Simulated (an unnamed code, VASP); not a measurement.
**W2N in two plane-wave programs**

Aim: how closely do two programs agree when they are given the same cell, functional and k mesh? The cell is taken from a series of runs on this material, whose earlier steps may have relaxed, scaled, displaced or heated it; both programs get it as it stands.

Method: plane waves, with VASP 6.6.1 beside it; PBE, in the unnamed code.

## (1) The starting structure

The cell holds 3 atoms: 1 N and 2 W. Its edges and angles: a = 2.696 Å, b = 2.759 Å, c = 29.624 Å, α = 90.0°, β = 90.0°, γ = 119.3°. Vacuum lies along c.

## (2) VASP: zone-centre phonons, PBE

Second derivatives magnify differences that forces hide, and they need a tight electronic threshold.

Lines of VASP's logs that name or quote its potential files are left out.

File INCAR:

```
SYSTEM = W2N
PREC = Accurate
ENCUT = 600
EDIFF = 1E-08
NELM = 120
ISMEAR = 1
SIGMA = 0.2
LREAL = .FALSE.
ALGO = Normal
GGA = PE
NBANDS = 14
LASPH = .TRUE.
LORBIT = 11
LWAVE = .FALSE.
LCHARG = .FALSE.
ISIF = 2
IBRION = 8
GGA_COMPAT = .FALSE.
NELMDL = -8
KPAR = 2
```

File POSCAR:

```
W2N
1.0
    2.6962834156      0.0000000000      0.0000000000
   -1.3481417078      2.4072679729      0.0000000000
    0.0000000000      0.0000000000     29.6237063742
N W
1 2
Direct
    0.0000000000      0.0000000000      0.3375674831
    0.3304201584      0.6608403168      0.3875969496
    0.6695798416      0.3391596832      0.2875380166
```

File KPOINTS:

```
Automatic mesh
0
Gamma
18 18 1
0 0 0
```

Potentials, in the order of the species: N and W (PBE family, release 64).

Command:

```sh
$ mpirun -np 2 vasp_std
```

Numbers of over 12 decimals in the logs are rounded to 6 here.

The program printed:

```text
[banner, memory and clock lines left out]
running    2 mpi-ranks, on    1 nodes
 distrk:  each k-point on    1 cores,    2 groups
 distr:  one band on    1 cores,    1 groups

 POSCAR found type information on POSCAR N W
 POSCAR found :  2 types and       3 ions
 LDA part: xc-table for (Slater+PW92), standard interpolation
 POSCAR, INCAR and KPOINTS ok, starting setup
 FFT: planning ... GRIDC
 FFT: planning ... GRID_SOFT
 FFT: planning ... GRID
 WAVECAR not read
 entering main loop
       N       E                     dE             d eps       ncg     rms          rms(c)
DAV:   1     0.129397974387E+03    0.12940E+03   -0.60384E+03  2548   0.964E+02
DAV:   2    -0.179404572513E+02   -0.14734E+03   -0.13931E+03  4548   0.200E+02
DAV:   3    -0.344244812163E+02   -0.16484E+02   -0.16130E+02  3568   0.820E+01
DAV:   4    -0.349681082045E+02   -0.54363E+00   -0.53726E+00  3580   0.171E+01
DAV:   5    -0.349837035349E+02   -0.15595E-01   -0.15565E-01  3600   0.240E+00
DAV:   6    -0.349844336971E+02   -0.73016E-03   -0.72990E-03  3832   0.434E-01
DAV:   7    -0.349844481497E+02   -0.14453E-04   -0.14452E-04  3660   0.478E-02
DAV:   8    -0.349844483647E+02   -0.21505E-06   -0.21510E-06  3786   0.509E-03    0.335E+01
DAV:   9    -0.319554029002E+02    0.30290E+01   -0.14064E+01  3842   0.274E+01    0.135E+01
DAV:  10    -0.315980989291E+02    0.35730E+00   -0.25560E+00  3532   0.133E+01    0.784E+00
DAV:  11    -0.314750340996E+02    0.12306E+00   -0.57467E-01  3630   0.635E+00    0.112E+00
DAV:  12    -0.314666778682E+02    0.83562E-02   -0.42825E-02  3270   0.169E+00    0.638E-01
DAV:  13    -0.314659676680E+02    0.71020E-03   -0.36609E-03  3514   0.438E-01    0.851E-02
DAV:  14    -0.314658178079E+02    0.14986E-03   -0.32086E-04  3462   0.150E-01    0.488E-02
[...]
DAV:  22    -0.314659194068E+02   -0.57347E-05   -0.20238E-07  2830   0.125E-03    0.314E-04
DAV:  23    -0.314659228729E+02   -0.34661E-05   -0.10740E-07  2682   0.732E-04    0.183E-04
DAV:  24    -0.314659240774E+02   -0.12046E-05   -0.30963E-08  2568   0.548E-04    0.165E-04
DAV:  25    -0.314659245031E+02   -0.42562E-06   -0.63702E-09  2240   0.388E-04    0.101E-04
DAV:  26    -0.314659246495E+02   -0.14642E-06   -0.18710E-09  1962   0.179E-04    0.117E-04
DAV:  27    -0.314659246903E+02   -0.40844E-07   -0.50624E-10  1736   0.960E-05    0.144E-05
DAV:  28    -0.314659247087E+02   -0.18333E-07   -0.18353E-10  1562   0.562E-05    0.133E-05
DAV:  29    -0.314659247145E+02   -0.57962E-08   -0.29732E-11  1442   0.272E-05
   1 F= -.31465925E+02 E0= -.31466272E+02  d E =0.104251E-02
 Linear response reoptimize wavefunctions to high precision
DAV:   1    -0.314659247170E+02   -0.25830E-08   -0.41510E-12  2024   0.172E-05
DAV:   2    -0.314659247170E+02   -0.18190E-11    0.20542E-11  1454   0.715E-06
 Linear response DOF=           6
 Linear response progress:
  Degree of freedom:   1/  6
       N       E                     dE             d eps       ncg     rms          rms(c)
RMM:   1    -0.225680606612E+00   -0.22568E+00    0.16345E-01  5604   0.315E+00
RMM:   2    -0.224046911584E+00    0.16337E-02   -0.95747E-03  4102   0.666E-01    0.236E-01
RMM:   3    -0.225264507751E+00   -0.12176E-02   -0.11905E-03  4194   0.195E-01    0.129E-01
RMM:   4    -0.226925752982E+00   -0.16612E-02   -0.48785E-04  3892   0.145E-01    0.260E-02
RMM:   5    -0.226917169041E+00    0.85839E-05   -0.33440E-05  4591   0.383E-02    0.425E-03
RMM:   6    -0.226857871965E+00    0.59297E-04   -0.21602E-06  4432   0.846E-03    0.864E-04
RMM:   7    -0.226848303873E+00    0.95681E-05   -0.14444E-07  4660   0.183E-03    0.333E-04
RMM:   8    -0.226848022440E+00    0.28143E-06   -0.39953E-08  4715   0.481E-04    0.993E-05
RMM:   9    -0.226848308518E+00   -0.28608E-06   -0.69601E-08  4759   0.165E-04    0.407E-05
RMM:  10    -0.226848268395E+00    0.40123E-07    0.11071E-08  4865   0.608E-05    0.103E-05
RMM:  11    -0.226848230931E+00    0.37464E-07   -0.14847E-08  4713   0.318E-05    0.398E-06
RMM:  12    -0.226848286338E+00   -0.55407E-07    0.10988E-08  4717   0.201E-05    0.834E-07
RMM:  13    -0.226848287568E+00   -0.12305E-08    0.17667E-08  4483   0.141E-05    0.358E-07
 first order change of Fermi-energy  -0.18850E-02
 force on displaced ion       1 direction 1 :  -6.053   0.000   0.000
 Linear response progress:
  Degree of freedom:   2/  6
       N       E                     dE             d eps       ncg     rms          rms(c)
RMM:   1    -0.225085166643E+00   -0.22509E+00    0.18147E-01  5728   0.317E+00
RMM:   2    -0.224445077285E+00    0.64009E-03   -0.93510E-03  4093   0.678E-01    0.242E-01
RMM:   3    -0.225615516816E+00   -0.11704E-02   -0.12377E-03  4182   0.201E-01    0.132E-01
RMM:   4    -0.227308102278E+00   -0.16926E-02   -0.55736E-04  3953   0.153E-01    0.466E-02
RMM:   5    -0.227281110597E+00    0.26992E-04   -0.79068E-05  4336   0.528E-02    0.292E-02
RMM:   6    -0.227193514287E+00    0.87596E-04   -0.13524E-05  3992   0.236E-02    0.258E-03
RMM:   7    -0.227148139238E+00    0.45375E-04   -0.15625E-06  4548   0.596E-03    0.809E-04
RMM:   8    -0.227145869655E+00    0.22696E-05   -0.61251E-08  4634   0.136E-03    0.284E-04
RMM:   9    -0.227145011511E+00    0.85814E-06   -0.81102E-10  4733   0.416E-04    0.957E-05
RMM:  10    -0.227145497475E+00   -0.48596E-06   -0.15597E-07  4697   0.150E-04    0.300E-05
RMM:  11    -0.227145408507E+00    0.88968E-07    0.12615E-10  4858   0.594E-05    0.865E-06
RMM:  12    -0.227145364866E+00    0.43641E-07   -0.74289E-09  4790   0.304E-05    0.364E-06
RMM:  13    -0.227145406680E+00   -0.41814E-07   -0.17829E-08  4705   0.219E-05    0.120E-06
RMM:  14    -0.227145406565E+00    0.11457E-09    0.10606E-09  4416   0.180E-05    0.613E-07
 first order change of Fermi-energy  -0.20607E-02
 force on displaced ion       1 direction 2 :  -0.000  -5.537   0.152
 Linear response progress:
  Degree of freedom:   3/  6
       N       E                     dE             d eps       ncg     rms          rms(c)
RMM:   1    -0.275513126168E+00   -0.27551E+00    0.29272E-01  5561   0.338E+00
RMM:   2    -0.276064014477E+00   -0.55089E-03   -0.92079E-03  4196   0.747E-01    0.659E-01
RMM:   3    -0.276789049224E+00   -0.72503E-03   -0.21489E-03  4248   0.273E-01    0.412E-01
RMM:   4    -0.285606368068E+00   -0.88173E-02   -0.45430E-03  4946   0.301E-01    0.359E-01
RMM:   5    -0.278515990794E+00    0.70904E-02   -0.31142E-03  4761   0.255E-01    0.328E-02
RMM:   6    -0.278218650457E+00    0.29734E-03   -0.11254E-04  4139   0.630E-02    0.785E-03
RMM:   7    -0.278164540557E+00    0.54110E-04   -0.11337E-05  4679   0.152E-02    0.312E-03
RMM:   8    -0.278145201929E+00    0.19339E-04    0.62799E-07  4616   0.335E-03    0.110E-03
RMM:   9    -0.278141150555E+00    0.40514E-05   -0.98189E-07  4647   0.119E-03    0.300E-04
RMM:  10    -0.278142473621E+00   -0.13231E-05   -0.48104E-07  4405   0.662E-04    0.195E-04
RMM:  11    -0.278142322299E+00    0.15132E-06   -0.62869E-07  4500   0.523E-04    0.121E-04
RMM:  12    -0.278142331318E+00   -0.90185E-08   -0.25334E-09  4632   0.336E-04    0.605E-05
 first order change of Fermi-energy  -0.25182E-02
 force on displaced ion       1 direction 3 :  -0.000   0.152 -16.266
 Linear response progress:
  Degree of freedom:   4/  6
       N       E                     dE             d eps       ncg     rms          rms(c)
RMM:   1    -0.109916661272E+00   -0.10992E+00   -0.98055E-02  7675   0.205E+00
RMM:   2    -0.107198426643E+00    0.27182E-02   -0.36436E-03  7043   0.408E-01    0.196E-01
RMM:   3    -0.106055978292E+00    0.11424E-02   -0.55914E-04  7420   0.133E-01    0.115E-01
RMM:   4    -0.105423628043E+00    0.63235E-03   -0.65830E-04  7389   0.156E-01    0.201E-02
RMM:   5    -0.105446616958E+00   -0.22989E-04   -0.36998E-05  8338   0.247E-02    0.186E-02
RMM:   6    -0.105429113288E+00    0.17504E-04   -0.85933E-06  7802   0.140E-02    0.184E-03
RMM:   7    -0.105428599347E+00    0.51394E-06   -0.69558E-07  8339   0.326E-03    0.803E-04
RMM:   8    -0.105427429713E+00    0.11696E-05   -0.49028E-08  8499   0.944E-04    0.294E-04
RMM:   9    -0.105426844732E+00    0.58498E-06    0.12197E-08  8388   0.341E-04    0.729E-05
RMM:  10    -0.105426760596E+00    0.84136E-07    0.17409E-08  8731   0.124E-04    0.223E-05
RMM:  11    -0.105426752297E+00    0.82988E-08   -0.74859E-09  8659   0.496E-05    0.725E-06
 first order change of Fermi-energy   0.29685E-03
 force on displaced ion       2 direction 1 :  -4.417   0.012  -0.003
 Linear response progress:
  Degree of freedom:   5/  6
       N       E                     dE             d eps       ncg     rms          rms(c)
RMM:   1    -0.109538851687E+00   -0.10954E+00   -0.96953E-02  4289   0.203E+00
RMM:   2    -0.106856673597E+00    0.26822E-02   -0.38393E-03  3913   0.413E-01    0.193E-01
RMM:   3    -0.105796575478E+00    0.10601E-02   -0.55152E-04  4141   0.130E-01    0.114E-01
RMM:   4    -0.105242006213E+00    0.55457E-03   -0.61944E-04  4161   0.151E-01    0.373E-02
RMM:   5    -0.105198725386E+00    0.43281E-04   -0.52362E-05  4474   0.342E-02    0.195E-02
RMM:   6    -0.105196977954E+00    0.17474E-05   -0.65047E-06  4329   0.131E-02    0.239E-03
RMM:   7    -0.105197362528E+00   -0.38457E-06   -0.84548E-07  4750   0.383E-03    0.740E-04
RMM:   8    -0.105196917863E+00    0.44466E-06   -0.43250E-08  4670   0.899E-04    0.437E-04
RMM:   9    -0.105195978015E+00    0.93985E-06   -0.18736E-09  4599   0.506E-04    0.619E-05
RMM:  10    -0.105195862259E+00    0.11576E-06   -0.24710E-08  4881   0.146E-04    0.275E-05
RMM:  11    -0.105195812216E+00    0.50043E-07    0.32492E-08  4685   0.620E-05    0.845E-06
RMM:  12    -0.105195817536E+00   -0.53196E-08   -0.25629E-08  4885   0.272E-05    0.367E-06
 first order change of Fermi-energy   0.68299E-01
 force on displaced ion       2 direction 2 :  -0.000  -3.849   0.315
 Linear response progress:
  Degree of freedom:   6/  6
       N       E                     dE             d eps       ncg     rms          rms(c)
RMM:   1    -0.164339274559E+00   -0.16434E+00   -0.90508E-02  4506   0.199E+00
RMM:   2    -0.161056400238E+00    0.32829E-02   -0.47852E-03  3933   0.485E-01    0.513E-01
RMM:   3    -0.160933530231E+00    0.12287E-03   -0.62790E-04  4460   0.146E-01    0.303E-01
RMM:   4    -0.162237788624E+00   -0.13043E-02   -0.10763E-03  4764   0.169E-01    0.167E-01
RMM:   5    -0.161042759073E+00    0.11950E-02   -0.58803E-04  4584   0.117E-01    0.362E-02
RMM:   6    -0.161013660555E+00    0.29099E-04   -0.33529E-05  4199   0.346E-02    0.935E-03
RMM:   7    -0.160986968924E+00    0.26692E-04   -0.55986E-06  4553   0.145E-02    0.264E-03
RMM:   8    -0.160983348212E+00    0.36207E-05   -0.39559E-07  4584   0.369E-03    0.697E-04
RMM:   9    -0.160982224311E+00    0.11239E-05   -0.65990E-08  4764   0.118E-03    0.304E-04
RMM:  10    -0.160980956803E+00    0.12675E-05    0.45362E-07  4455   0.489E-04    0.838E-05
RMM:  11    -0.160981103887E+00   -0.14708E-06    0.14199E-07  4707   0.184E-04    0.623E-05
RMM:  12    -0.160981356882E+00   -0.25299E-06    0.59235E-08  4511   0.223E-04    0.278E-05
RMM:  13    -0.160981668831E+00   -0.31195E-06   -0.37799E-08  4649   0.146E-04    0.136E-05
RMM:  14    -0.160981713107E+00   -0.44276E-07    0.28059E-09  4673   0.541E-05    0.826E-06
RMM:  15    -0.160981760695E+00   -0.47588E-07    0.12237E-08  4625   0.668E-05    0.570E-06
RMM:  16    -0.160981783001E+00   -0.22306E-07   -0.43767E-08  4636   0.395E-05    0.405E-06
RMM:  17    -0.160981789272E+00   -0.62712E-08    0.26181E-09  4577   0.273E-05    0.148E-06
 first order change of Fermi-energy  -0.29877E+00
 force on displaced ion       2 direction 3 :   0.000   0.333 -12.722
 Linear response finished
```

From OUTCAR (step 2):

```text
ion  position               nearest neighbor table
   1  0.000  0.000  0.338-   3 2.16   2 2.16   3 2.16   2 2.16   3 2.17   2 2.17
   2  0.330  0.661  0.388-   1 2.16   1 2.16   1 2.17   3 3.35   3 3.35   3 3.38
   3  0.670  0.339  0.288-   1 2.16   1 2.16   1 2.17   2 3.35   2 3.35   2 3.38

  LATTYP: Found a base centered orthorhombic cell.
 ALAT       =     2.6962834156
 B/A-ratio  =     1.7856193892
 C/A-ratio  =    10.9868666635

 Subroutine GETGRP returns: Found  4 space group operations
 (whereof  2 operations were pure point group operations)

The static configuration has the point symmetry C_1h.
 The point group associated with its full space group is C_2h.

 Found     91 irreducible k-points:

   k-points           NKPTS =     91   k-points in BZ     NKDIM =     91   number of bands    NBANDS=     14

   dimension x,y,z NGX =    24 NGY =   24 NGZ =  240
   dimension x,y,z NGXF=    48 NGYF=   48 NGZF=  480

   ENCUT  =  600.0 eV  44.10 Ry    6.64 a.u.   5.39  5.51 59.17*2*pi/ulx,y,z

   NELECT =      17.0000    total number of electrons

 k-points in reciprocal lattice and weights: Automatic mesh
   0.00000000  0.00000000  0.00000000       0.003
   0.05555556 -0.00000000  0.00000000       0.012
   0.11111111 -0.00000000  0.00000000       0.012
   0.16666667 -0.00000000  0.00000000       0.012
   0.22222222 -0.00000000  0.00000000       0.012
   0.27777778 -0.00000000  0.00000000       0.012
   0.33333333 -0.00000000  0.00000000       0.012
   0.38888889 -0.00000000  0.00000000       0.012
   0.44444444 -0.00000000  0.00000000       0.012
[...]
0.11111111  0.44444444  0.00000000       0.006
   0.00000000  0.50000000  0.00000000       0.003

 average (electrostatic) potential at core
       1 -73.1377       2 -48.8211       3 -48.8211

  Total        2.9339852      0.7768133     -0.0436293      0.0000000     -0.0049260      0.0000000
  in kB       24.4477633      6.4728847     -0.3635464      0.0000000     -0.0410466      0.0000000
  external PRESSURE =      10.1857005 kB  Pullay stress =       0.0000000 kB

  energy-cutoff  :      600.00
  volume of cell :      192.28
      direct lattice vectors                 reciprocal lattice vectors
     2.696283416  0.000000000  0.000000000     0.370880893  0.207704338  0.000000000
    -1.348141708  2.407267973  0.000000000     0.000000000  0.415408675  0.000000000
     0.000000000  0.000000000 29.623706374     0.000000000  0.000000000  0.033756748

 POSITION                                       TOTAL-FORCE (eV/Angst)
 -----------------------------------------------------------------------------------
      0.00000      0.00000     10.00000        -0.000000     -0.000000      0.000000
      0.00000      1.59082     11.48206         0.000000     -0.001629     -0.002912
      1.34814      0.81645      8.51794         0.000000      0.001629      0.002912
 -----------------------------------------------------------------------------------
    total drift:                               -0.000000     -0.000000     -0.000003

 Eigenvectors and eigenvalues of the dynamical matrix
 ----------------------------------------------------

   1 f  =   17.169539 THz   107.879392 2PiTHz  572.714159 cm-1    71.007474 meV
             X         Y         Z           dx          dy          dz
      0.000000  0.000000 10.000000     0.000000   -0.013904    0.981371
      0.000000  1.590820 11.482058     0.000000    0.001811   -0.135481
      1.348142  0.816448  8.517942    -0.000000    0.001811   -0.135481

   2 f  =   10.472996 THz    65.803776 2PiTHz  349.341548 cm-1    43.312812 meV
             X         Y         Z           dx          dy          dz
      0.000000  0.000000 10.000000    -0.981505   -0.000000   -0.000000
      0.000000  1.590820 11.482058     0.135366    0.000000    0.000000
      1.348142  0.816448  8.517942     0.135366    0.000000   -0.000000

   3 f  =   10.013971 THz    62.919637 2PiTHz  334.030128 cm-1    41.414439 meV
             X         Y         Z           dx          dy          dz
      0.000000  0.000000 10.000000     0.000000   -0.981487   -0.013919
      0.000000  1.590820 11.482058    -0.000000    0.135060    0.001757
      1.348142  0.816448  8.517942     0.000000    0.135060    0.001757

   4 f  =    4.799671 THz    30.157220 2PiTHz  160.099778 cm-1    19.849834 meV
             X         Y         Z           dx          dy          dz
      0.000000  0.000000 10.000000     0.000000    0.000000   -0.000000
      0.000000  1.590820 11.482058    -0.000000   -0.032775    0.706347
      1.348142  0.816448  8.517942     0.000000    0.032775   -0.706347

   5 f  =    2.779144 THz    17.461877 2PiTHz   92.702266 cm-1    11.493611 meV
             X         Y         Z           dx          dy          dz
      0.000000  0.000000 10.000000    -0.000000    0.000000   -0.000000
      0.000000  1.590820 11.482058    -0.707107    0.000000    0.000000
      1.348142  0.816448  8.517942     0.707107   -0.000000    0.000000

   6 f  =    2.557101 THz    16.066737 2PiTHz   85.295693 cm-1    10.575313 meV
             X         Y         Z           dx          dy          dz
      0.000000  0.000000 10.000000     0.000000   -0.000000    0.000000
      0.000000  1.590820 11.482058     0.000000    0.706347    0.032775
      1.348142  0.816448  8.517942    -0.000000   -0.706347   -0.032775

   7 f/i=    0.000435 THz     0.002732 2PiTHz    0.014504 cm-1     0.001798 meV
             X         Y         Z           dx          dy          dz
      0.000000  0.000000 10.000000    -0.000000    0.084546   -0.171863
      0.000000  1.590820 11.482058    -0.000000    0.306444   -0.622696
      1.348142  0.816448  8.517942    -0.000000    0.306444   -0.622696

   8 f/i=    0.000916 THz     0.005754 2PiTHz    0.030545 cm-1     0.003787 meV
             X         Y         Z           dx          dy          dz
      0.000000  0.000000 10.000000     0.191436    0.000000   -0.000000
      0.000000  1.590820 11.482058     0.694029    0.000000   -0.000000
      1.348142  0.816448  8.517942     0.694029    0.000000   -0.000000

   9 f/i=    0.006345 THz     0.039864 2PiTHz    0.211632 cm-1     0.026239 meV
             X         Y         Z           dx          dy          dz
      0.000000  0.000000 10.000000     0.000000    0.171292    0.084732
      0.000000  1.590820 11.482058     0.000000    0.622774    0.306418
      1.348142  0.816448  8.517942     0.000000    0.622774    0.306418

 ELASTIC MODULI CONTR FROM IONIC RELAXATION (kBar)
 Direction    XX          YY          ZZ          XY          YZ          ZX
 --------------------------------------------------------------------------------
 XX        -194.8123   -181.9476   -337.3453      0.0000     41.9502     -0.0000
 YY        -181.9476   -249.8136   -377.9284      0.0000    -25.7061     -0.0000
 ZZ        -337.3453   -377.9284   -633.6275      0.0000     21.5827     -0.0000
 XY           0.0000      0.0000      0.0000     -0.6669     -0.0000      9.8766
 YZ          41.9502    -25.7061     21.5827     -0.0000    -61.7393      0.0000
 ZX          -0.0000     -0.0000     -0.0000      9.8766      0.0000   -146.2654
 --------------------------------------------------------------------------------
```

[end of part 1 of 2]

[Lines on the potential files, build, host, timing and source positions are cut from VASP's logs without a mark.]

[Logs are printed without paths, hosts, clocks, repeated set-up lines and the standing remarks that a program may print on its own settings, such as how far it seeks lower states.]

[Hosts, paths, dates, database ids (printed as entryN), source tags and the programs' standing remarks are cut or masked in the printed files.]

[VASP runs that did not converge can be left out without a line of their own.]
